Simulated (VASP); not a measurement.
# SrLi2NiS4 (I-42m) in VASP: single point with r2SCAN

Aim: the single point of SrLi2NiS4 with r2SCAN.

Everything below comes from runs of VASP 6.6.1. Logs are shortened: lines on timing, memory, paths and dates and some standing lists are left out, and cuts for length are marked.

## (1) The crystal as given

It takes space group I-42m (No. 121, tetragonal). The conventional cell has a = 6.414 Å, b = 6.414 Å, c = 7.626 Å, α = 90.00°, β = 90.00°, γ = 90.00°. Ni (site symmetry -42m) is surrounded by 4 S at 2.28 Å. Around Sr (site symmetry -42m) lie 8 S at 2.96 to 3.13 Å. Around Li (site symmetry -4) lie 4 S at 2.38 Å. S (site symmetry m) is surrounded by 1 Ni at 2.28 Å and 2 Li at 2.38 Å.

The cell was built by a generator and needn't be a form met in nature.

## (2) Single point, r2SCAN

Contents of POSCAR:

```
SrLi2NiS4
1.0
   -3.2067824400      3.2067824400      3.8130808600
    3.2067824400     -3.2067824400      3.8130808600
    3.2067824400      3.2067824400     -3.8130808600
Ni Sr Li S
1 1 2 4
Direct
    0.0000000000      0.0000000000      0.0000000000
    0.5000000000      0.5000000000      0.0000000000
    0.2500000000      0.7500000000      0.5000000000
    0.7500000000      0.2500000000      0.5000000000
    0.0352600000      0.0352600000      0.4132000000
    0.9647400000      0.3779400000      0.0000000000
    0.6220600000      0.6220600000      0.5868000000
    0.3779400000      0.9647400000      0.0000000000
```

Contents of INCAR.step1:

```
SYSTEM = SrLi2NiS4
  PREC = Accurate
  ENCUT = 520
  ISMEAR = -5
  SIGMA = 0.0609
  LREAL = .FALSE.
  LASPH = .TRUE.
  NELM = 100
  LMAXMIX = 4
  GGA = PE
  ALGO = Normal
  EDIFF = 1E-4
  LWAVE = .TRUE.
  LCHARG = .FALSE.
```

Contents of INCAR.step2:

```
SYSTEM = SrLi2NiS4
  PREC = Accurate
  ENCUT = 520
  EDIFF = 1E-6
  ISMEAR = 0
  SIGMA = 0.0609
  LREAL = .FALSE.
  LASPH = .TRUE.
  NELM = 100
  ALGO = Normal
  ISIF = 2
  LWAVE = .FALSE.
  LCHARG = .FALSE.
  LMAXMIX = 4
  METAGGA = R2SCAN
  LMIXTAU = .TRUE.
  LORBIT = 11
  ISTART = 1
```

Contents of KPOINTS:

```
Automatic mesh
0
G
  5 5 5
  0 0 0
```

Potentials or basis: VASP PAW PBE potentials, release 64 (Ni, Sr_sv, Li_sv, S).

Run with:

```console
> cat potpaw_PBE.64/Ni/POTCAR potpaw_PBE.64/Sr_sv/POTCAR potpaw_PBE.64/Li_sv/POTCAR potpaw_PBE.64/S/POTCAR > POTCAR
> cp INCAR.step1 INCAR
> mpirun -np 1 vasp_std > vasp.out
> cp INCAR.step2 INCAR
> mpirun -np 1 vasp_std > vasp.out
```

OUTCAR:

```text
SYSTEM = SrLi2NiS4
   PREC = Accurate
   ENCUT = 520
   EDIFF = 1E-6
   ISMEAR = 0
   LREAL = .FALSE.
   LASPH = .TRUE.
   NELM = 100
   ISIF = 2
   METAGGA = R2SCAN
   LORBIT = 11
   ISTART = 1

 ion  position               nearest neighbor table
   1  0.000  0.000  0.000-   5 2.28   6 2.28   7 2.28   8 2.28   2 3.81   2 3.81
   2  0.500  0.500  0.000-   7 2.96   6 2.96   8 2.96   5 2.96   5 3.13   7 3.13   8 3.13   6 3.13
                             4 3.73   4 3.73   3 3.73   3 3.73   4 3.73   3 3.73   3 3.73   4 3.73
   3  0.250  0.750  0.500-   5 2.38   7 2.38   8 2.38   6 2.38   2 3.73   2 3.73   2 3.73   2 3.73

   4  0.750  0.250  0.500-   5 2.38   6 2.38   7 2.38   8 2.38   2 3.73   2 3.73   2 3.73   2 3.73

   5  0.035  0.035  0.413-   1 2.28   3 2.38   4 2.38   2 2.96   2 3.13
   6  0.965  0.378  0.000-   1 2.28   3 2.38   4 2.38   2 2.96   2 3.13
   7  0.622  0.622  0.587-   1 2.28   3 2.38   4 2.38   2 2.96   2 3.13
   8  0.378  0.965  0.000-   1 2.28   4 2.38   3 2.38   2 2.96   2 3.13

  LATTYP: Found a body centered tetragonal cell.
 ALAT       =     6.4135648800
 C/A-ratio  =     1.1890675253

  Lattice vectors:

 A1 = (  -3.2067824400,   3.2067824400,   3.8130808600)
 A2 = (   3.2067824400,  -3.2067824400,   3.8130808600)
 A3 = (   3.2067824400,   3.2067824400,  -3.8130808600)

Analysis of symmetry for initial positions (statically):
=====================================================================
 Subroutine PRICEL returns:
 Original cell was already a primitive cell.

 Routine SETGRP: Setting up the symmetry group for a
 body centered tetragonal supercell.

 Subroutine GETGRP returns: Found  8 space group operations
 (whereof  8 operations were pure point group operations)
 out of a pool of 16 trial point group operations.

The static configuration has the point symmetry D_2d.

Analysis of symmetry for dynamics (positions and initial velocities):
=====================================================================
 Subroutine PRICEL returns:
 Original cell was already a primitive cell.

 Routine SETGRP: Setting up the symmetry group for a
 body centered tetragonal supercell.

 Subroutine GETGRP returns: Found  8 space group operations
 (whereof  8 operations were pure point group operations)
 out of a pool of 16 trial point group operations.

The dynamic configuration has the point symmetry D_2d.

 Subroutine INISYM returns: Found  8 space group operations
 (whereof  8 operations are pure point group operations),
 and found     1 'primitive' translations

----------------------------------------------------------------------------------------

                                     Primitive cell

  volume of cell :     156.8466

  direct lattice vectors                    reciprocal lattice vectors
    -3.206782440  3.206782440  3.813080860     0.000000000  0.155919527  0.131127563
     3.206782440 -3.206782440  3.813080860     0.155919527  0.000000000  0.131127563
     3.206782440  3.206782440 -3.813080860     0.155919527  0.155919527  0.000000000

  length of vectors
     5.925073238  5.925073238  5.925073238     0.203728585  0.203728585  0.220503509

  position of ions in fractional coordinates (direct lattice)
     0.000000000  0.000000000  0.000000000
     0.500000000  0.500000000  0.000000000
     0.250000000  0.750000000  0.500000000
     0.750000000  0.250000000  0.500000000
     0.035260000  0.035260000  0.413200000
     0.964740000  0.377940000  0.000000000
     0.622060000  0.622060000  0.586800000
     0.377940000  0.964740000  0.000000000

  ion indices of the primitive-cell ions
   primitive index   ion index
                 1           1
                 2           2
                 3           3
                 4           4
                 5           5
                 6           6
                 7           7
                 8           8

----------------------------------------------------------------------------------------

 KPOINTS: Automatic mesh

Automatic generation of k-mesh.
 Grid dimensions read from file:
 generate k-points for:    5    5    5

 Generating k-lattice:

  Cartesian coordinates                     Fractional coordinates (reciprocal lattice)
     0.000000000  0.031183905  0.026225513     0.200000000  0.000000000 -0.000000000
     0.031183905  0.000000000  0.026225513     0.000000000  0.200000000 -0.000000000
     0.031183905  0.031183905  0.000000000     0.000000000  0.000000000  0.200000000

  Length of vectors
     0.040745717  0.040745717  0.044100702

  Shift w.r.t. Gamma in fractional coordinates (k-lattice)
     0.000000000  0.000000000  0.000000000

 Subroutine IBZKPT returns following result:
 ===========================================

 Found     18 irreducible k-points:

 Following reciprocal coordinates:
            Coordinates               Weight
  0.000000  0.000000  0.000000      1.000000
  0.200000  0.000000 -0.000000      8.000000
  0.400000  0.000000 -0.000000      8.000000
  0.200000  0.200000 -0.000000      8.000000
  0.400000  0.200000 -0.000000     16.000000
 -0.400000  0.200000  0.000000     16.000000
[... 10 lines left out ...]
 -0.400000  0.400000  0.400000      4.000000
 -0.400000 -0.400000  0.400000      2.000000
   k-points           NKPTS =     18   k-points in BZ     NKDIM =     18   number of bands    NBANDS=     30
   number of dos      NEDOS =    301   number of ions     NIONS =      8
   total plane-waves  NPLWV = 110592
   dimension x,y,z NGX =    48 NGY =   48 NGZ =   48
   dimension x,y,z NGXF=    96 NGYF=   96 NGZF=   96
   ions per type =               1   1   2   4
   NGX,Y,Z   is equivalent  to a cutoff of  13.47, 13.47, 13.47 a.u.
   NGXF,Y,Z  is equivalent  to a cutoff of  26.94, 26.94, 26.94 a.u.
 SYSTEM =  SrLi2NiS4
   PREC   = accura    normal or accurate (medium, high low for compatibility)
   ISTART =      1    job   : 0-new  1-cont  2-samecut
   ICHARG =      0    charge: 1-file 2-atom 10-const
   ISPIN  =      1    spin polarized calculation?
   LNONCOLLINEAR =      F non collinear calculations
   LSORBIT =      F    spin-orbit coupling
   LASPH  =      T    aspherical Exc in radial PAW
   ENCUT  =  520.0 eV  38.22 Ry    6.18 a.u.  11.02 11.02 11.02*2*pi/ulx,y,z
   NELM   =    100;   NELMIN=  2; NELMDL=  0     # of ELM steps
   EDIFF  = 0.1E-05   stopping-criterion for ELM
   LREAL  =      F    real-space projection
   EDIFFG = 0.1E-04   stopping-criterion for IOM
   NSW    =      0    number of steps for IOM
   IBRION =     -1    ionic relax: 0-MD 1-quasi-New 2-CG
   NFREE  =      0    steps in history (QN), initial steepest desc. (CG)
   ISIF   =      2    stress and relaxation
   ISYM   =      2    0-nonsym 1-usesym 2-fastsym
   POTIM  = 0.5000    time-step for ionic-motion
   TEBEG  =    0.0;   TEEND  =   0.0 temperature during run
   PSTRESS=    0.0 pullay stress
   NELECT =      50.0000    total number of electrons
   NUPDOWN=      -1.0000    fix difference up-down
   EMIN   =  10.00;   EMAX   =-10.00  energy-range for DOS
   EFERMI =   0.00;   METHOD = LEGACY
   ISMEAR =     0;   SIGMA  =   0.06  broadening in eV -4-tet -1-fermi 0-gaus
   EFERMI_NEDOS =   21; number of points for ismear=-14 and -15
   IALGO  =     38    algorithm
   IMIX   =      4    mixing-type and parameters
     AMIX     =   0.40;   BMIX     =  1.00
     AMIX_MAG =   1.60;   BMIX_MAG =  1.00
  volume/ion in A,a.u.               =      19.61       132.31
  Fermi-wavevector in a.u.,A,eV,Ry     =   1.118338  2.113353 17.016539  1.250680
  Thomas-Fermi vector in A             =   2.254968
   LORBIT       =     11    0 simple, 1 ext, 2 COOP (PROOUT), +10 PAW based schemes
   METAGGA = R2SCAN    functional components
   LHFCALC =     F    Hartree Fock is set to
   AEXX    =    0.0000 exact exchange contribution
   IVDW    =     0    specifies the selected vdW correction
   LEPSILON=     F    determine dielectric tensor
   LRPA    =     F    only Hartree local field effects (RPA)
 non-spin polarized calculation
 Gauss-broadening in eV      SIGMA  =   0.06
  energy-cutoff  :      520.00
  volume of cell :      156.85
 maximum number of plane-waves:      4242
 NGX is ok and might be reduce to    48

 number of electron      49.9999995 magnetization

 Free energy of the ion-electron system (eV)
  ---------------------------------------------------
  ext. energy  EPLUGINS =         0.00000000
  ---------------------------------------------------
  free energy    TOTEN  =       -71.71484872 eV

  energy without entropy =      -71.68161886  energy(sigma->0) =      -71.69823379

 E-fermi :   2.8306     XC(G=0):  -9.6671

 val. band max:        2.8226821099   @ k =   0.2000   0.0000  -0.0000
 cond. band min:       2.8339223496   @ k =   0.4000   0.0000  -0.0000
 fundamental gap:      0.0112402397
 Fermi energy:         2.8306036232

 k-point     1 :       0.0000    0.0000    0.0000
  band No.  band energies     occupation
      1     -43.4036      2.00000
      2     -43.4029      2.00000
      3     -32.3716      2.00000
      4     -13.8603      2.00000
      5     -13.8603      2.00000
      6     -13.8367      2.00000
[... 22 lines left out ...]
     29       7.6557      0.00000
     30       8.5365      0.00000
[... 530 lines left out ...]
  band No.  band energies     occupation
      1     -43.4034      2.00000
      2     -43.4033      2.00000
      3     -32.3711      2.00000
      4     -13.9095      2.00000
      5     -13.9093      2.00000
      6     -13.9093      2.00000
[... 22 lines left out ...]
     29       8.7633      0.00000
     30       9.0398      0.00000

------------------------ aborting loop because EDIFF is reached ----------------------------------------

  FORCE on cell =-STRESS in cart. coord.  units (eV):
  Direction    XX          YY          ZZ          XY          YZ          ZX
  --------------------------------------------------------------------------------------
  -------------------------------------------------------------------------------------
  Total        0.0630607      0.0630607     -2.7095320      0.0000000      0.0000000      0.0000000
  in kB        0.6441606      0.6441606    -27.6776917      0.0000000      0.0000000      0.0000000
  external PRESSURE =      -8.7964568 kB  Pullay stress =       0.0000000 kB

 VOLUME and BASIS-vectors are now :
 -----------------------------------------------------------------------------
  energy-cutoff  :      520.00
  volume of cell :      156.85
      direct lattice vectors                 reciprocal lattice vectors
    -3.206782440  3.206782440  3.813080860     0.000000000  0.155919527  0.131127563
     3.206782440 -3.206782440  3.813080860     0.155919527  0.000000000  0.131127563
     3.206782440  3.206782440 -3.813080860     0.155919527  0.155919527  0.000000000

 POSITION                                       TOTAL-FORCE (eV/Angst)
 -----------------------------------------------------------------------------------
      0.00000      0.00000      0.00000        -0.000000      0.000000     -0.000000
      0.00000      0.00000      3.81308         0.000000      0.000000     -0.000000
      3.20678     -0.00000      1.90654        -0.000000      0.000000     -0.000000
     -0.00000      3.20678      1.90654         0.000000      0.000000     -0.000000
      1.32504      1.32504     -1.30667        -0.804989     -0.804989      0.948426
     -1.88174      1.88174      5.11975        -0.804989      0.804989     -0.948426
      1.88174      1.88174      2.50641         0.804989      0.804989      0.948426
      1.88174     -1.88174      5.11975         0.804989     -0.804989     -0.948426
 -----------------------------------------------------------------------------------
    total drift:                               -0.000194     -0.000194     -0.000264

  FREE ENERGIE OF THE ION-ELECTRON SYSTEM (eV)
  ---------------------------------------------------
  free  energy   TOTEN  =       -71.7148487247 eV

  energy  without entropy=      -71.6816188646  energy(sigma->0) =      -71.69823379

 total charge

# of ion       s       p       d       tot
------------------------------------------
    1        0.446   0.423   8.221   9.090
    2        2.006   5.874   0.201   8.081
    3        2.020   0.021   0.000   2.041
    4        2.020   0.021   0.000   2.041
    5        1.332   2.390   0.000   3.722
    6        1.332   2.390   0.000   3.722
    7        1.332   2.390   0.000   3.722
    8        1.332   2.390   0.000   3.722
--------------------------------------------------
tot         11.818  15.899   8.422  36.139
```

Wall time 8.8 min (1 thread of Intel Xeon Platinum 8259CL at 2.50GHz (Skylake/Cascade Lake), shared host); peak memory 0.42 GiB.

What came out:

```
Free energy                                           : -71.7148 eV
Largest force                                         : 1.482 eV/Å
Band gap on the k mesh                                : none (metal or under the smearing width)
Valence electrons inside the program's atomic spheres : Ni 9.09; Sr 8.08; Li 2.04; S 3.72
```

Forces on the atoms (eV/Å):
```
Ni   0.000  0.000  0.000
Sr   0.000  0.000  0.000
Li   0.000  0.000  0.000
Li   0.000  0.000  0.000
S   -0.805 -0.805  0.948
S   -0.805  0.805 -0.948
S    0.805  0.805  0.948
S    0.805 -0.805 -0.948
```

Caveat: the cutoff is under 1.25 times the usual one of these potentials, so pressure, stress and relaxed cells hold a basis-set (Pulay) error; the PAW data sets were made with another functional, which shifts forces and pressure a little; the run has no spin polarisation.
